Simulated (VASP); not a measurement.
Input:

```
CELL_PARAMETERS angstrom
      1.68164    -2.91268     0.00000
      1.68164     2.91268     0.00000
      0.00000     0.00000     5.29120
ATOMIC_POSITIONS crystal
  Y  0.33333 0.66667 0.25000
  Y  0.66667 0.33333 0.75000
```

Method: PBEsol GGA, VASP's PBE PAW potentials (set 64) (plane waves; VASP). Settings: 500 eV cut-off, 12×12×7 Γ-centred mesh, first-order Methfessel-Paxton smearing of 0.10 eV, potentials Y_sv.

Energy and stress use the plane-wave basis of the starting cell.

Task: The ions, cell shape and volume at an external pressure of 20.0 GPa are relaxed. What does this cell relax into?

Result: 
```
CELL_PARAMETERS angstrom
      1.61100    -2.79034     0.00000
      1.61100     2.79034     0.00000
      0.00000     0.00000     5.10318
ATOMIC_POSITIONS crystal
  Y  0.33333 0.66667 0.25000
  Y  0.66667 0.33333 0.75000
```
Space group P6_3/mmc (194), at a tolerance of 0.03 Å.

Task: How do energy and volume change from the first to the last step?

Result: The energy (σ→0) changes by +270.5 meV/atom and the volume by -11.5 %, in 6 ionic steps.

The compound is Y in the hcp structure. This run relaxes it under an external pressure of 20 GPa. Symmetry was kept, so distortions that lower it aren't found.
